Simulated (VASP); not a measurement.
# BiBH2: relaxation of the atoms with PBE+D3(BJ)

The system is BiBH2, a slab with vacuum.

```
CELL_PARAMETERS angstrom
4.17060 0.00000 0.00000
-2.08530 3.61184 0.00000
0.00000 0.00000 32.00000
ATOMIC_POSITIONS crystal
B 0.33333 0.66667 0.50986
Bi 0.66667 0.33333 0.48937
H 0.33333 0.66667 0.54752
H 0.66667 0.33333 0.43325
```

The cell was built by a generator and needn't be a form met in nature.

The cell isn't the ideal one: biaxial strain +0.070, atoms relaxed.

```json
{
  "Program": "VASP 6.6.1",
  "Task": "relaxation of the atoms",
  "Functional": "PBE",
  "Dispersion": "D3(BJ)",
  "Potentials or basis": "VASP PAW PBE potentials, release 64 (B, Bi_d, H)",
  "Cutoff": "520 eV",
  "k mesh": "9 × 9 × 1",
  "Occupations": "gaussian, width 0.02 eV",
  "Spin": "no spin polarisation",
  "Dipole correction": "yes",
  "Further INCAR settings": "ALGO = Fast; EDIFF = 1e-07; IBRION = 2; EDIFFG = -0.01; NSW = 60"
}
```

```json
{
 "Energy gained by relaxing": "2.9 meV/atom",
 "Ionic steps": "7",
 "Largest force after relaxing": "0.007 eV/Å",
 "Band gap on the k mesh": "0.54 eV, direct",
 "Dispersion energy per atom": "-0.081 eV"
}
```

Forces in eV/Å, atoms in the order of the input:
```
B    0.000  0.000  0.005
Bi   0.000  0.000 -0.007
H    0.000  0.000 -0.001
H    0.000  0.000  0.003
```

Step by step:
| step | energy change (eV) | largest force (eV/Å) | pressure (GPa) |
| --- | --- | --- | --- |
| 1 | 0.0000 | 0.3742 | -0.77 |
| 2 | -0.0050 | 0.3399 | -0.83 |
| 3 | -0.0053 | 0.2766 | -0.82 |
| 4 | -0.0088 | 0.1801 | -0.78 |
| 5 | -0.0095 | 0.1966 | -0.76 |
| 6 | -0.0117 | 0.0254 | -0.72 |
| 7 | -0.0117 | 0.0067 | -0.72 |

Final structure:
```yaml
crystal:
  lattice:
    - [4.17060, 0.00000, 0.00000]
    - [-2.08530, 3.61184, 0.00000]
    - [0.00000, 0.00000, 32.00000]
  atoms:
    - { symbol: B, position: [0.33333, 0.66667, 0.50886] }
    - { symbol: Bi, position: [0.66667, 0.33333, 0.49035] }
    - { symbol: H, position: [0.33333, 0.66667, 0.54658] }
    - { symbol: H, position: [0.66667, 0.33333, 0.43420] }
```

Levels at points of the mesh, in eV from the valence-band top:
| k point | band 8 | band 9 | band 10 | band 11 | band 12 | band 13 |
| --- | --- | --- | --- | --- | --- | --- |
| (0.00, 0.00, 0.00) | -2.10 | 0.00 | 0.00 | 0.54 | 4.15 | 4.28 |

It took 7.7 min on 1 thread of AMD EPYC 9R45 96-Core Processor (Zen 5) (shared host), peak memory 0.62 GiB.

Caveat: spin-orbit coupling is left out, which as a rule narrows the gap of such compounds by several tenths of an eV.
